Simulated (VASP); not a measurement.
VASP runs on FeC (a trial cell in the NiAs structure, space group P6_3/mmc) share one base input (PBE GGA, plane waves, VASP's PBE PAW potentials (set 64)) and change the settings named in each case.

KPOINTS:
```
Automatic mesh
0
gamma
  7 7 4
0 0 0
```

POSCAR:
```
FeC
1
    3.4824640000     0.0000000000     0.0000000000
   -1.7412320000     3.0159020000     0.0000000000
    0.0000000000     0.0000000000     4.8537020000
Fe C
2 2
Direct
  0.0000000000   0.0000000000   0.0000000000
  0.0000000000   0.0000000000   0.5000000000
  0.3333330000   0.6666670000   0.2500000000
  0.6666670000   0.3333330000   0.7500000000
```

INCAR:
```
LMAXMIX=4   # l cut-off of mixed one-centre charges
LASPH=.TRUE.
ISPIN=2   # spin-polarised
LWAVE=.FALSE.
GGA=PE   # PBE
LCHARG=.FALSE.
EDIFF=1E-6   # SCF stop (eV)
MAGMOM=4.0 4.0 0.0 0.0
ISIF=2   # forces and stress, cell fixed
NELM=100
ENCUT=520
PREC=Accurate
SIGMA=0.05   # width (eV)
SYSTEM=FeC
LORBIT=10
LREAL=.FALSE.   # projection in real space or not
ISMEAR=0   # Gaussian
ALGO=Normal
```

POTCAR, in this order: Fe C (PBE.64 set). Program: vasp_std.

```tsv
change	E(σ→0) (eV/atom)	pressure (GPa)	moment (μB)	−TS (eV)
base run	-7.1861	-36.25	5.18	-0.0047
LDAU = .TRUE., LDAUJ = 0 0, LDAUL = 2 -1, LDAUTYPE = 2, LDAUU = 1.0 0	-6.8266	-31.86	5.75	-0.0023
LDAU = .TRUE., LDAUJ = 0 0, LDAUL = 2 -1, LDAUTYPE = 2, LDAUU = 2.0 0	-6.5076	?	5.92	-0.0019
LDAU = .TRUE., LDAUJ = 0 0, LDAUL = 2 -1, LDAUTYPE = 2, LDAUU = 3.0 0	-6.2189	?	6.06	-0.0017
LDAU = .TRUE., LDAUJ = 0 0, LDAUL = 2 -1, LDAUTYPE = 2, LDAUU = 4.0 0	-5.9522	-25.54	6.06	-0.0016
LDAU = .TRUE., LDAUJ = 0 0, LDAUL = 2 -1, LDAUTYPE = 2, LDAUU = 5.0 0	-5.7060	-23.42	6.06	-0.0021
LDAU = .TRUE., LDAUJ = 0 0, LDAUL = 2 -1, LDAUTYPE = 2, LDAUU = 6.0 0	-5.4868	-21.19	5.92	-0.0011
LDAU = .TRUE., LDAUJ = 0 0, LDAUL = 2 -1, LDAUTYPE = 2, LDAUU = 5.0 0, LMAXMIX = 2	-5.7060	-23.51	6.06	-0.0021
```

**Question.** Fill in the missing entries.

**Answer.** 
- LDAU = .TRUE., LDAUJ = 0 0, LDAUL = 2 -1, LDAUTYPE = 2, LDAUU = 3.0 0, pressure (GPa): -27.22
- LDAU = .TRUE., LDAUJ = 0 0, LDAUL = 2 -1, LDAUTYPE = 2, LDAUU = 2.0 0, pressure (GPa): -29.29

Energies of different potentials or functionals have different zeros.

Left out are runs that ran out of time, are held back, or changed the cell or the kind of run, fixed moments of cells without a moment, rows past the twelfth, gaps on odd meshes, pressures of charged cells and columns that move by less than the noise.

The structure was generated: FeC was put into the NiAs type (P6_3/mmc), which need not be its known phase. The cell was not relaxed at this level. The spin order is the one that the start imposed; others were not tried in this run.
